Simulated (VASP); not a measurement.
Input for VASP

KPOINTS:
```
Automatic
0
gamma
 5 5 5
```

File POSCAR:
```
KNbO3
1
    3.9557813885     0.0000000000     0.0000000000
    0.0000000000     3.9557813885     0.0000000000
   -0.0000000000     0.0000000000     3.9557813885
K Nb O
1 1 3
Direct
  0.0000000000   0.0000000000   0.0000000000
  0.5000000000   0.5000000000   0.5000000000
  0.0000000000   0.5000000000   0.5000000000
  0.5000000000   0.0000000000   0.5000000000
  0.5000000000   0.5000000000   0.0000000000
```

INCAR:
```
SYSTEM = KNbO3
PREC = Accurate
ENCUT = 520
EDIFF = 1E-8
NELM = 100
ALGO = Normal
LREAL = .FALSE.
LASPH = .TRUE.
ISMEAR = 0
SIGMA = 0.05
LMAXMIX = 4
LWAVE = .FALSE.
LCHARG = .FALSE.
IBRION = 1
ISIF = 2
NSW = 30
EDIFFG = -0.001
```

POTCAR, in this order: K_sv Nb_sv O (LDA.64 set). Program: vasp_std.

Translate this LDA calculation to Quantum ESPRESSO's pw.x.

One equivalent input (not run):
```
&CONTROL
  calculation = 'relax'
  pseudo_dir = './pseudo'
  outdir = './out'
  tprnfor = .true.
  tstress = .true.
  nstep = 30
  forc_conv_thr = 3.9e-05
/
&SYSTEM
  ibrav = 0
  nat = 5
  ntyp = 3
  ecutwfc = 84
  occupations = 'smearing'
  smearing = 'gaussian'
  degauss = 0.003675
  input_dft = 'pz'
/
&ELECTRONS
  conv_thr = 7.3e-10
  electron_maxstep = 100
/
&IONS
/
ATOMIC_SPECIES
  K 39.098 K.upf
  Nb 92.906 Nb.upf
  O 15.999 O.upf
CELL_PARAMETERS angstrom
     3.9557814    0.0000000    0.0000000
     0.0000000    3.9557814    0.0000000
    -0.0000000    0.0000000    3.9557814
ATOMIC_POSITIONS crystal
  K    0.0000000  0.0000000  0.0000000
  Nb   0.5000000  0.5000000  0.5000000
  O    0.0000000  0.5000000  0.5000000
  O    0.5000000  0.0000000  0.5000000
  O    0.5000000  0.5000000  0.0000000
K_POINTS automatic
  5 5 5 0 0 0
```
Limits of the translation: the potentials are each code's own (VASP's PAW set, PseudoDojo norm-conserving files in pw.x), so ENCUT and ecutwfc are chosen apart and not converted; conv_thr bounds pw.x's estimated SCF error, while EDIFF bounds the energy change between steps; forc_conv_thr acts on force components and is met together with etot_conv_thr.

The structure comes from a computed database's KNbO3 entry (Pm-3m); how it stands against other phases isn't given here. It was relaxed first, which changed the volume by -5 %. The start is the result of an earlier pass.
